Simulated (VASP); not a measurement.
All values below come from PBEsol GGA, VASP's PBE PAW potentials (set 64) (plane waves; VASP).

VASP ran on this input.

**KPOINTS**
```
Automatic mesh
0
Gamma
16 16 16
0 0 0
```

POSCAR:
```
NbN
1.0
  0.0000000000   2.1887605943   2.1887605943
  2.1887605943   0.0000000000   2.1887605943
  2.1887605943   2.1887605943   0.0000000000
Nb N
1 1
Cart
  0.0000000000   0.0000000000   0.0000000000
  2.1887605943   2.1887605943   2.1887605943
```

**INCAR**
```
SYSTEM = NbN
PREC = Normal; ENCUT = 450; LREAL = .False.
LASPH = .True.
EDIFF = 1E-5; NELM = 100; NELMIN = 4
ALGO = Fast; LMAXMIX = 4
ISMEAR = 1; SIGMA = 0.1
GGA = PS
IBRION = 2; NSW = 20; ISIF = 2
EDIFFG = -0.03
LWAVE = .False.; LCHARG = .False.
```

POTCAR, in this order: Nb_sv N (PBE.64 set). Program: vasp_std.

Output

### OUTCAR
```
 ion  position               nearest neighbor table
   1  0.000  0.000  0.000-   2 2.19   2 2.19   2 2.19   2 2.19   2 2.19   2 2.19
   2  0.500  0.500  0.500-   1 2.19   1 2.19   1 2.19   1 2.19   1 2.19   1 2.19
  LATTYP: Found a face centered cubic cell.
 ALAT       =     4.3775211886
 Subroutine PRICEL returns:
 Original cell was already a primitive cell.
 Subroutine GETGRP returns: Found 48 space group operations
The static configuration has the point symmetry O_h .
The dynamic configuration has the point symmetry O_h .
 Subroutine INISYM returns: Found 48 space group operations
 Subroutine IBZKPT returns following result:
 Found    145 irreducible k-points:

 Following reciprocal coordinates:
            Coordinates               Weight
  0.000000  0.000000  0.000000      1.000000
  0.062500  0.000000  0.000000      8.000000
  0.125000  0.000000  0.000000      8.000000
  0.187500  0.000000  0.000000      8.000000
  0.250000  0.000000  0.000000      8.000000
  0.312500  0.000000  0.000000      8.000000
  0.375000  0.000000  0.000000      8.000000
  0.437500  0.000000  0.000000      8.000000
  0.500000  0.000000  0.000000      4.000000
...
```

File OSZICAR:
```
       N       E                     dE             d eps       ncg     rms          rms(c)
DAV:   1     0.146657641178E+03    0.14666E+03   -0.96652E+03  3786   0.130E+03
DAV:   2    -0.167584918401E+02   -0.16342E+03   -0.15819E+03  4493   0.457E+02
DAV:   3    -0.247031264039E+02   -0.79446E+01   -0.76531E+01  5249   0.865E+01
DAV:   4    -0.251443028096E+02   -0.44118E+00   -0.43258E+00  5702   0.201E+01
DAV:   5    -0.251569265089E+02   -0.12624E-01   -0.12620E-01  5520   0.267E+00    0.129E+01
RMM:   6    -0.219208376353E+02    0.32361E+01   -0.10319E+01  4263   0.236E+01    0.415E+00
RMM:   7    -0.218710165433E+02    0.49821E-01   -0.91351E-01  4487   0.925E+00    0.283E+00
RMM:   8    -0.218771194998E+02   -0.61030E-02   -0.44923E-01  4812   0.517E+00    0.911E-01
RMM:   9    -0.218892688561E+02   -0.12149E-01   -0.19301E-01  4966   0.296E+00    0.579E-01
RMM:  10    -0.218960868769E+02   -0.68180E-02   -0.71884E-02  4972   0.190E+00    0.590E-01
RMM:  11    -0.218988414668E+02   -0.27546E-02   -0.44147E-02  4972   0.141E+00    0.240E-01
RMM:  12    -0.219011899885E+02   -0.23485E-02   -0.22730E-02  5712   0.766E-01    0.334E-01
RMM:  13    -0.219020544038E+02   -0.86442E-03   -0.12492E-02  5638   0.535E-01    0.318E-01
RMM:  14    -0.219023364344E+02   -0.28203E-03   -0.60872E-03  5419   0.440E-01    0.228E-01
RMM:  15    -0.219026857321E+02   -0.34930E-03   -0.43874E-03  5276   0.330E-01    0.209E-01
RMM:  16    -0.219028690322E+02   -0.18330E-03   -0.22476E-03  4962   0.247E-01    0.195E-01
RMM:  17    -0.219030174666E+02   -0.14843E-03   -0.17104E-03  4495   0.193E-01    0.194E-01
RMM:  18    -0.219030905084E+02   -0.73042E-04   -0.91145E-04  4205   0.151E-01    0.191E-01
RMM:  19    -0.219031736638E+02   -0.83155E-04   -0.71838E-04  3989   0.116E-01    0.211E-01
RMM:  20    -0.219030800516E+02    0.93612E-04   -0.55515E-04  5320   0.250E-01    0.594E-02
RMM:  21    -0.219031036610E+02   -0.23609E-04   -0.37094E-04  5169   0.186E-01    0.324E-02
RMM:  22    -0.219031232558E+02   -0.19595E-04   -0.14380E-04  3479   0.903E-02    0.502E-02
RMM:  23    -0.219031304369E+02   -0.71811E-05   -0.93873E-05  3127   0.578E-02
   1 F= -.21903130E+02 E0= -.21902815E+02  d E =-.219031E+02
```

### OUTCAR
```
------------------------ aborting loop because EDIFF is reached ----------------------------------------
  FORCE on cell =-STRESS in cart. coord.  units (eV):
  Direction    XX          YY          ZZ          XY          YZ          ZX
  --------------------------------------------------------------------------------------
  Total       -0.0502858     -0.0502858     -0.0502858      0.0000000      0.0000000     -0.0000000
  in kB       -3.8417675     -3.8417675     -3.8417675      0.0000000      0.0000000     -0.0000000
  external PRESSURE =      -3.8417675 kB  Pullay stress =       0.0000000 kB
  volume of cell :       20.97
      direct lattice vectors                 reciprocal lattice vectors
     0.000000000  2.188760594  2.188760594    -0.228439785  0.228439785  0.228439785
     2.188760594  0.000000000  2.188760594     0.228439785 -0.228439785  0.228439785
     2.188760594  2.188760594  0.000000000     0.228439785  0.228439785 -0.228439785
  FREE ENERGIE OF THE ION-ELECTRON SYSTEM (eV)
  ---------------------------------------------------
  free  energy   TOTEN  =       -21.9031304369 eV

  energy  without entropy=      -21.9021831677  energy(sigma->0) =      -21.90281468

 reached required accuracy - stopping structural energy minimisation
```
(Selected blocks of OUTCAR.)

At this cut-off the stress carries a Pulay error, which pulls relaxed volumes low.

The compound is NbN in the rock salt structure, the cubic δ form, which competes with hexagonal ones. It was relaxed first. VASP warned that the highest band is occupied, so more bands are needed.
